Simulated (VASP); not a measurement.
Output of a VASP run:

### OSZICAR
```
       N       E                     dE             d eps       ncg     rms          rms(c)
DAV:   1     0.119757818667E+03    0.11976E+03   -0.72223E+03  6772   0.786E+02
DAV:   2    -0.299005314108E+01   -0.12275E+03   -0.11814E+03  7442   0.212E+02
DAV:   3    -0.131873027941E+02   -0.10197E+02   -0.10100E+02  9126   0.684E+01
DAV:   4    -0.133387698332E+02   -0.15147E+00   -0.15134E+00  8459   0.963E+00
DAV:   5    -0.133421375560E+02   -0.33677E-02   -0.33669E-02  9799   0.129E+00    0.117E+01
DAV:   6    -0.139613807292E+02   -0.61924E+00   -0.20200E+01  7576   0.687E+01    0.204E+01
DAV:   7    -0.120477861113E+02    0.19136E+01   -0.70525E+00  7639   0.631E+01    0.661E+00
DAV:   8    -0.121641876483E+02   -0.11640E+00   -0.97581E-01  7206   0.777E+00    0.350E+00
DAV:   9    -0.120904334449E+02    0.73754E-01   -0.50403E-01  9147   0.103E+01    0.174E+00
DAV:  10    -0.121056077985E+02   -0.15174E-01   -0.22297E-01  8681   0.293E+00    0.119E+00
DAV:  11    -0.121075835507E+02   -0.19758E-02   -0.54159E-02  9035   0.202E+00    0.109E+00
DAV:  12    -0.121026237567E+02    0.49598E-02   -0.17617E-02  9600   0.150E+00    0.931E-01
DAV:  13    -0.120919168108E+02    0.10707E-01   -0.25210E-02  8891   0.243E+00    0.433E-01
DAV:  14    -0.120995422493E+02   -0.76254E-02   -0.78580E-02  8791   0.908E-01    0.795E-01
DAV:  15    -0.121002415988E+02   -0.69935E-03   -0.10061E-02  7640   0.144E+00    0.606E-01
DAV:  16    -0.120999134671E+02    0.32813E-03   -0.10922E-02  9771   0.167E+00    0.298E-01
DAV:  17    -0.121000881513E+02   -0.17468E-03   -0.15795E-03  9065   0.351E-01    0.263E-01
DAV:  18    -0.121000784374E+02    0.97139E-05   -0.14644E-03  8286   0.429E-01    0.214E-01
DAV:  19    -0.121003511289E+02   -0.27269E-03   -0.66812E-03  7468   0.640E-01    0.174E-01
DAV:  20    -0.121004575052E+02   -0.10638E-03   -0.11263E-03  7967   0.441E-01    0.130E-01
DAV:  21    -0.121004366446E+02    0.20861E-04   -0.55293E-04 10228   0.326E-01    0.897E-02
DAV:  22    -0.121004560786E+02   -0.19434E-04   -0.27255E-04  9217   0.254E-01    0.485E-02
DAV:  23    -0.121004928968E+02   -0.36818E-04   -0.26469E-04  8086   0.178E-01    0.233E-02
DAV:  24    -0.121005011383E+02   -0.82416E-05   -0.45687E-05  8967   0.876E-02    0.108E-02
DAV:  25    -0.121005073152E+02   -0.61769E-05   -0.64049E-06  7442   0.337E-02    0.398E-03
DAV:  26    -0.121005082260E+02   -0.91080E-06   -0.11427E-06  5577   0.130E-02
   1 F= -.12100508E+02 E0= -.12099400E+02  d E =-.221602E-02  mag=     3.0000
```

OUTCAR:
```
------------------------ aborting loop because EDIFF is reached ----------------------------------------
  FORCE on cell =-STRESS in cart. coord.  units (eV):
  Direction    XX          YY          ZZ          XY          YZ          ZX
  --------------------------------------------------------------------------------------
  Total       -1.2022408     -1.1729675     -0.3463047      0.0539031      0.0872687     -0.2143578
  in kB      -24.7535735    -24.1508503     -7.1302516      1.1098394      1.7968221     -4.4135265
  external PRESSURE =     -18.6782251 kB  Pullay stress =       0.0000000 kB
  volume of cell :       77.82
      direct lattice vectors                 reciprocal lattice vectors
     3.743190000  0.000000000  0.000000000     0.267151814  0.154240154  0.000000000
    -1.871595000  3.241698000  0.000000000     0.000000000  0.308480309  0.000000000
     0.000000000  0.000000000  6.412830000     0.000000000  0.000000000  0.155937394
 POSITION                                       TOTAL-FORCE (eV/Angst)
 -----------------------------------------------------------------------------------
      1.80154      3.20274      0.00464         0.427332      0.279234     -0.053045
      0.05129      2.15746      1.39266        -0.292693     -0.107821     -0.066628
      1.89036      1.12320      5.01553        -0.134639     -0.171412      0.119673
 -----------------------------------------------------------------------------------
    total drift:                               -0.000153      0.000057      0.000520
  FREE ENERGIE OF THE ION-ELECTRON SYSTEM (eV)
  ---------------------------------------------------
  free  energy   TOTEN  =       -12.1005082260 eV

  energy  without entropy=      -12.0982922072  energy(sigma->0) =      -12.09940022

 total charge

# of ion       s       p       d       tot
------------------------------------------
    1        0.308   0.314   7.114   7.736
    2        1.607   3.195   0.028   4.831
    3        1.607   3.194   0.027   4.828
--------------------------------------------------
tot          3.522   6.703   7.169  17.394

 magnetization (x)

# of ion       s       p       d       tot
------------------------------------------
    1        0.012   0.011   2.406   2.429
    2        0.011   0.183   0.002   0.196
    3        0.011   0.183   0.002   0.196
--------------------------------------------------
tot          0.034   0.378   2.410   2.821
```
(Selected blocks of OUTCAR.)

**POSCAR**
```
CoBr2
1
    3.7431900000     0.0000000000     0.0000000000
   -1.8715950000     3.2416980000     0.0000000000
    0.0000000000     0.0000000000     6.4128300000
Co Br
1 2
Direct
 -0.0247240000  -0.0120190000   0.0007240000
  0.3464680000   0.6655340000   0.2171680000
  0.6782560000   0.3464850000   0.7821080000
```

**Question.** Write an INCAR and KPOINTS that could have produced this output.

**Answer.** One answer among several that fit: the input of the run itself, PBEsol GGA, plane waves, VASP's PBE PAW potentials (set 64).

### INCAR
```
! general
SYSTEM   =  CoBr2
PREC     =  Accurate
ENCUT    =  300   ! plane-wave cut-off (eV)
LREAL    =  F   ! projection in real space or not
LASPH    =  T

! electronic loop
EDIFF    =  1E-6   ! SCF stop (eV)
NELM     =  100
ALGO     =  Normal
LMAXMIX  =  4   ! l cut-off of mixed one-centre charges

! smearing
ISMEAR   =  0   ! Gaussian
SIGMA    =  0.05   ! width (eV)

! functional
GGA      =  PS   ! PBEsol

! spin
ISPIN    =  2

! ions
ISIF     =  2   ! forces and stress, cell fixed

! output
LWAVE    =  F
LCHARG   =  F
LORBIT   =  11   ! lm-projected
```

**KPOINTS**
```
K-points
0
G
7 7 4
0 0 0
```

POTCAR, in this order: Co Br (PBE.64 set). Program: vasp_std. The INCAR's line for the spin-polarised start is left out here.

At this cut-off the stress carries a Pulay error, which pulls relaxed volumes low. The run has a spin-polarised start. Other spin orders were not tried in this run.

The structure comes from a computed database's CoBr2 entry (P-3m1); how it stands against other phases isn't given here. The cell was not relaxed at this level, atoms are displaced from their ideal sites.
